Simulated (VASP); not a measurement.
Method: r2SCAN+rVV10, VASP's PBE PAW potentials (set 64) (plane waves; VASP 6.6.1).

Input for VASP

INCAR:
```
SYSTEM = EuO
PREC = Accurate
ENCUT = 520
EDIFF = 1E-6
NELM = 100
ALGO = Normal
LREAL = .FALSE.
LASPH = .TRUE.
ISMEAR = 0
SIGMA = 0.05
METAGGA = R2SCAN
LUSE_VDW = .TRUE.
BPARAM = 11.95
CPARAM = 0.0093
LMIXTAU = .TRUE.
LMAXMIX = 6
LWAVE = .FALSE.
LCHARG = .FALSE.
IBRION = 2
ISIF = 3
NSW = 60
EDIFFG = -0.01
```

POSCAR:
```
EuO
1
   -0.0000000000     2.4589793466     2.4589793466
    2.4589793466    -0.0000000000     2.4589793466
    2.4589793466     2.4589793466    -0.0000000000
Eu O
1 1
Direct
  0.0000000000   0.0000000000   0.0000000000
  0.5000000000   0.5000000000   0.5000000000
```

**KPOINTS**
```
Automatic mesh
0
Gamma
8 8 8
0 0 0
```

POTCAR, in this order: Eu_2 O (PBE.64 set). Program: vasp_std.

Question: What will the output report for the number of irreducible k-points (NKPTS), largest plane-wave count, number of space-group operations, FFT grid (NGX, NGY, NGZ)?

Answer: 
```yaml
number of irreducible k-points (NKPTS): 29
largest_plane_wave_count: 821
number_of_space_group_operations: 48
FFT grid (NGX, NGY, NGZ): 28 × 28 × 28
```

The compound is EuO in the rock salt structure. It was relaxed first, which changed the volume by -12 %. The start is the result of an earlier pass. This cell is much smaller than that of real EuO, so it is no guide to the compound's lattice constant. The 4f electrons are frozen in the core of the lanthanide potential, so 4f levels, which can set the real gap, and their magnetism are missing.
